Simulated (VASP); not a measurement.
Calculation: PBE GGA, VASP's PBE PAW potentials (set 64) (plane waves; VASP 6.6.1).

A VASP calculation is set up with these files.

### KPOINTS
```
Automatic
0
G
 9 9 5
```

File POSCAR:
```
MnAs
3.720
  0.5000000000  -0.8660252688   0.0000000000
  0.5000000000   0.8660252688   0.0000000000
  0.0000000000   0.0000000000   1.5322580645
Mn As
2 2
Cart
  0.0000000000   0.0000000000   0.7661290323
  0.0000000000   0.0000000000   0.0000000000
  0.5000000000   0.2886756670   0.3830645161
  0.5000000000  -0.2886756670   1.1491935484
```

INCAR:
```
# general
SYSTEM =MnAs
PREC   =Accurate
ENCUT  =400
LREAL  =.False.
LASPH  =.True.

# electronic loop
EDIFF  =1E-6
NELM   =100
ALGO   =Normal
LMAXMIX=4

# smearing
ISMEAR =-1
SIGMA  =0.01

# functional
GGA    =PE

# spin
ISPIN  =2
MAGMOM =3.6 3.6 0.0 0.0

# ions
ISIF   =2

# output
LWAVE  =.False.
LCHARG =.False.
LORBIT =10
```

POTCAR, in this order: Mn_pv As (PBE.64 set). Program: vasp_std.

Output of the run:

File OSZICAR:
```
       N       E                     dE             d eps       ncg     rms          rms(c)
DAV:   1     0.292268430550E+03    0.29227E+03   -0.17491E+04  4232   0.123E+03
DAV:   2    -0.134309244256E+02   -0.30570E+03   -0.29327E+03  3808   0.365E+02
DAV:   3    -0.305389351176E+02   -0.17108E+02   -0.16652E+02  4320   0.933E+01
DAV:   4    -0.309137816165E+02   -0.37485E+00   -0.37267E+00  4098   0.130E+01
DAV:   5    -0.309185733883E+02   -0.47918E-02   -0.47890E-02  4240   0.174E+00    0.171E+01
DAV:   6    -0.318577861662E+02   -0.93921E+00   -0.36636E+01  3948   0.614E+01    0.220E+01
DAV:   7    -0.280846956812E+02    0.37731E+01   -0.15529E+01  3876   0.436E+01    0.557E+00
DAV:   8    -0.282094656478E+02   -0.12477E+00   -0.10287E+00  3964   0.563E+00    0.311E+00
DAV:   9    -0.282019932875E+02    0.74724E-02   -0.18610E-01  4046   0.361E+00    0.142E+00
DAV:  10    -0.282052294618E+02   -0.32362E-02   -0.25346E-02  3926   0.999E-01    0.776E-01
DAV:  11    -0.282080549693E+02   -0.28255E-02   -0.85419E-03  4152   0.789E-01    0.204E-01
DAV:  12    -0.282083171431E+02   -0.26217E-03   -0.10263E-03  4430   0.245E-01    0.486E-02
DAV:  13    -0.282083143614E+02    0.27817E-05   -0.88072E-05  3936   0.584E-02    0.286E-02
DAV:  14    -0.282083206735E+02   -0.63121E-05   -0.22977E-05  4102   0.375E-02    0.860E-03
DAV:  15    -0.282083203285E+02    0.34503E-06   -0.20274E-06  3046   0.116E-02
   1 F= -.28208320E+02 E0= -.28207782E+02  d E =-.107696E-02  mag=     6.2964
```

File OUTCAR:
```
------------------------ aborting loop because EDIFF is reached ----------------------------------------
  FORCE on cell =-STRESS in cart. coord.  units (eV):
  Direction    XX          YY          ZZ          XY          YZ          ZX
  --------------------------------------------------------------------------------------
  Total       -1.5124148     -1.5124143     -2.6908412      0.0000000      0.0000000      0.0000000
  in kB      -35.4723697    -35.4723587    -63.1113322      0.0000000      0.0000000      0.0000000
  external PRESSURE =     -44.6853535 kB  Pullay stress =       0.0000000 kB
  volume of cell :       68.31
      direct lattice vectors                 reciprocal lattice vectors
     1.860000000 -3.221614000  0.000000000     0.268817204 -0.155201709  0.000000000
     1.860000000  3.221614000  0.000000000     0.268817204  0.155201709  0.000000000
     0.000000000  0.000000000  5.700000000     0.000000000  0.000000000  0.175438596
 POSITION                                       TOTAL-FORCE (eV/Angst)
 -----------------------------------------------------------------------------------
      0.00000      0.00000      2.85000         0.000000      0.000000      0.000000
      0.00000      0.00000      0.00000         0.000000      0.000000      0.000000
      1.86000      1.07387      1.42500        -0.000000     -0.000000      0.000000
      1.86000     -1.07387      4.27500         0.000000      0.000000     -0.000000
 -----------------------------------------------------------------------------------
    total drift:                               -0.000000     -0.000000     -0.000000
  FREE ENERGIE OF THE ION-ELECTRON SYSTEM (eV)
  ---------------------------------------------------
  free  energy   TOTEN  =       -28.2083203285 eV

  energy  without entropy=      -28.2072433688  energy(sigma->0) =      -28.20778185

 total charge

# of ion       s       p       d       tot
------------------------------------------
    1        0.278   6.237   5.051  11.566
    2        0.278   6.237   5.051  11.566
    3        1.227   1.506   0.048   2.782
    4        1.227   1.506   0.048   2.782
--------------------------------------------------
tot          3.012  15.487  10.198  28.696

 magnetization (x)

# of ion       s       p       d       tot
------------------------------------------
    1        0.037   0.024   3.149   3.210
    2        0.037   0.024   3.149   3.210
    3        0.011  -0.143   0.008  -0.125
    4        0.011  -0.143   0.008  -0.125
--------------------------------------------------
tot          0.094  -0.237   6.314   6.171
```
(Selected blocks of OUTCAR.)

File OUTCAR:
```
 val. band max:        6.7934730342   @ k =   0.2222  -0.0000   0.2000

 cond. band min:       6.8069318000   @ k =   0.1111   0.0000   0.2000


 Fermi energy:         6.8001649023

 spin component 1

 k-point     1 :       0.0000    0.0000    0.0000
  band No.  band energies     occupation
      1     -43.2270      1.00000
      2     -43.2270      1.00000
      3     -43.2174      1.00000
      4     -43.2173      1.00000
      5     -43.0256      1.00000
      6     -42.9325      1.00000
      7      -6.3743      1.00000
      8      -3.8571      1.00000
      9       0.3243      1.00000
     10       2.5846      1.00000
     11       2.5846      1.00000
     12       3.3110      1.00000
     13       3.8014      1.00000
     14       3.8014      1.00000
     15       4.0190      1.00000
     16       4.0190      1.00000
     17       4.8861      1.00000
     18       4.8861      1.00000
     19       6.2401      1.00000
     20       7.3057      0.00000
     21       7.3057      0.00000
     22       8.2398      0.00000
     23       9.5604      0.00000
     24       9.5604      0.00000
     25      10.5426      0.00000
     26      11.7003      0.00000

 k-point     2 :       0.1111    0.0000    0.0000
  band No.  band energies     occupation
      1     -43.2278      1.00000
      2     -43.2272      1.00000
      3     -43.2182      1.00000
      4     -43.2177      1.00000
      5     -43.0255      1.00000
      6     -42.9319      1.00000
      7      -6.2263      1.00000
      8      -3.8295      1.00000
      9       0.5041      1.00000
     10       2.5552      1.00000
     11       2.6241      1.00000
     12       3.2708      1.00000
     13       3.6782      1.00000
     14       3.7435      1.00000
     15       3.8876      1.00000
     16       4.0728      1.00000
     17       4.8246      1.00000
     18       4.8811      1.00000
     19       6.2098      1.00000
     20       6.4286      1.00000
...
```

The moments were started parallel, and other spin orders were not tried in this run.

The compound is MnAs in the NiAs type structure. The cell was not relaxed at this level. The run is one of a series of settings (ISMEAR = -1, SIGMA = 0.01 against the base run), some of them coarse on purpose.
